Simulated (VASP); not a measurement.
An input for the unnamed code (written as the equivalent of a VASP run, and not itself run):

Unnamed-code input:
```yaml
crystal:
  lattice:
    - [5.0956700, 0.0000000, 0.0000000]
    - [0.0000000, 5.0956700, 0.0000000]
    - [0.0000000, 0.0000000, 5.0956700]
  atoms:
    - { symbol: Sr, position: [0.0000000, 0.5000000, 0.5000000] }
    - { symbol: Sr, position: [0.5000000, 0.0000000, 0.5000000] }
    - { symbol: Sr, position: [0.5000000, 0.5000000, 0.0000000] }
    - { symbol: As, position: [0.0000000, 0.0000000, 0.0000000] }
    - { symbol: N, position: [0.5000000, 0.5000000, 0.5000000] }
kpoints:
  mp_grid: { grid: [4, 4, 4] }
hamiltonian:
  xc: pbe
  pseudopotentials: { kind: paw }
scf:
  occupations: { method: gaussian, width: 0.05 }
  max_iter: 100
output: { forces: true, stress: true, eigenvalues: true }
```

Translate this input to VASP (INCAR, KPOINTS, POSCAR, choice of POTCAR).

This is not unique; one that fits is 
**POSCAR**
```
Sr3AsN
1.0
  5.0956700000   0.0000000000   0.0000000000
  0.0000000000   5.0956700000   0.0000000000
  0.0000000000   0.0000000000   5.0956700000
Sr As N
3 1 1
Cartesian
  0.0000000000   2.5478350000   2.5478350000
  2.5478350000   0.0000000000   2.5478350000
  2.5478350000   2.5478350000   0.0000000000
  0.0000000000   0.0000000000   0.0000000000
  2.5478350000   2.5478350000   2.5478350000
```

### KPOINTS
```
Automatic mesh
0
Gamma
4 4 4
0 0 0
```

**INCAR**
```
EDIFF=1E-6   ! SCF stop (eV)
SIGMA=0.05   ! width (eV)
LWAVE=.FALSE.
SYSTEM=Sr3AsN
ALGO=Normal   ! blocked Davidson
ISIF=2   ! forces and stress, cell fixed
PREC=Accurate
ISMEAR=0
LASPH=.TRUE.
LMAXMIX=4
LREAL=.FALSE.
NELM=100
LCHARG=.FALSE.
ENCUT=520   ! plane-wave cut-off (eV)
GGA=PE   ! PBE
```

POTCAR, in this order: Sr_sv As N (PBE.64 set). Program: vasp_std.

The two are equivalent in intent, not identical: each code has its own PAW files, so the cut-off isn't converted (ENCUT is set for VASP's; basis.ecutwfc is left out, and the unnamed code then takes the one that its files recommend); the unnamed code stops its SCF on the density residual and VASP on the energy change (EDIFF).

The structure comes from a computed database's Sr3AsN entry (Pm-3m); how it stands against other phases isn't given here. The cell was not relaxed at this level.
